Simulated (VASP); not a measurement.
Computed with PBEsol GGA, VASP's PBE PAW potentials (set 64) (plane waves; VASP).

A VASP calculation is set up with these files.

**INCAR**
```
ENCUT = 620
NSW = 40   ! most ionic steps
LCHARG = .FALSE.
SYSTEM = CdF2
EDIFF = 1E-6
GGA = PS   ! PBEsol
EDIFFG = -0.02   ! ionic stop
LMAXMIX = 4   ! l cut-off of mixed one-centre charges
ISMEAR = 0
PREC = Accurate
LASPH = .TRUE.   ! aspherical one-centre terms
LWAVE = .FALSE.
IBRION = 2
LREAL = .FALSE.   ! projection in real space or not
ISIF = 3
PSTRESS = 450   ! kbar
SIGMA = 0.05
ALGO = Normal   ! blocked Davidson
NELM = 100
```

**POSCAR**
```
CdF2
1
    0.0000000000     2.4961907862     2.4961907862
    2.4961907862     0.0000000000     2.4961907862
    2.4961907862     2.4961907862     0.0000000000
Cd F
1 2
Direct
  0.0000000000   1.0000000000   0.0000000000
  0.2500000000   0.2500000000   0.2500000000
  0.7500000000   0.7500000000   0.7500000000
```

### KPOINTS
```
Automatic mesh
0
Gamma
  8 8 8
```

POTCAR, in this order: Cd F (PBE.64 set). Program: vasp_std.

The resulting files:

### OSZICAR
```
       N       E                     dE             d eps       ncg     rms          rms(c)
DAV:   1     0.241178976909E+03    0.24118E+03   -0.18273E+04  1002   0.188E+03
DAV:   2    -0.180851658175E+01   -0.24299E+03   -0.23628E+03  1049   0.434E+02
DAV:   3    -0.118888468729E+02   -0.10080E+02   -0.10056E+02  1097   0.100E+02
DAV:   4    -0.119392239904E+02   -0.50377E-01   -0.50369E-01  1106   0.693E+00
DAV:   5    -0.119393962114E+02   -0.17222E-03   -0.17222E-03  1092   0.364E-01    0.163E+01
DAV:   6    -0.106503403164E+02    0.12891E+01   -0.36719E+00  1288   0.348E+01    0.120E+01
DAV:   7    -0.106662844518E+02   -0.15944E-01   -0.60457E-01   993   0.864E+00    0.677E+00
DAV:   8    -0.106618657992E+02    0.44187E-02   -0.76554E-02  1011   0.375E+00    0.478E-01
DAV:   9    -0.106575849203E+02    0.42809E-02   -0.19935E-02  1238   0.258E+00    0.100E-01
DAV:  10    -0.106579864350E+02   -0.40151E-03   -0.17943E-03   996   0.425E-01    0.660E-02
DAV:  11    -0.106580362876E+02   -0.49853E-04   -0.11899E-04  1031   0.139E-01    0.240E-02
DAV:  12    -0.106580399610E+02   -0.36735E-05   -0.33289E-05  1011   0.926E-02    0.111E-02
DAV:  13    -0.106580387223E+02    0.12387E-05   -0.89227E-06  1043   0.569E-02    0.239E-03
DAV:  14    -0.106580387349E+02   -0.12585E-07   -0.69621E-07   558   0.102E-02
   1 F= -.19209800E+01 E0= -.19209800E+01  d E =-.192098E+01
```

File OUTCAR:
```
------------------------ aborting loop because EDIFF is reached ----------------------------------------
  FORCE on cell =-STRESS in cart. coord.  units (eV):
  Direction    XX          YY          ZZ          XY          YZ          ZX
  --------------------------------------------------------------------------------------
  Total        8.7517997      8.7517997      8.7517997      0.0000000      0.0000000     -0.0000000
  in kB      450.7592291    450.7592291    450.7592291      0.0000000      0.0000000     -0.0000000
  external PRESSURE =       0.7592291 kB  Pullay stress =     450.0000000 kB
  volume of cell :       31.11
      direct lattice vectors                 reciprocal lattice vectors
     0.000000000  2.496190786  2.496190786    -0.200305202  0.200305202  0.200305202
     2.496190786  0.000000000  2.496190786     0.200305202 -0.200305202  0.200305202
     2.496190786  2.496190786  0.000000000     0.200305202  0.200305202 -0.200305202
 POSITION                                       TOTAL-FORCE (eV/Angst)
 -----------------------------------------------------------------------------------
      0.00000      0.00000      0.00000        -0.000000     -0.000000     -0.000000
      1.24810      1.24810      1.24810         0.000000      0.000000      0.000000
      3.74429      3.74429      3.74429        -0.000000     -0.000000      0.000000
 -----------------------------------------------------------------------------------
    total drift:                                0.000000     -0.000000      0.000000
  FREE ENERGIE OF THE ION-ELECTRON SYSTEM (eV)
  ---------------------------------------------------
  free  energy   TOTEN  =       -10.6580387349 eV

  energy  without entropy=      -10.6580387349  energy(sigma->0) =      -10.65803873
  enthalpy is  TOTEN    =        -1.9209800158 eV   P V=        8.7370587191

 reached required accuracy - stopping structural energy minimisation
```
(Selected blocks of OUTCAR.)

The compound is CdF2, kept in the fluorite structure by symmetry. Under such pressure this is a hypothetical phase, as real CdF2 goes over to the denser cotunnite type well before. It was relaxed first under an external pressure of 45 GPa.
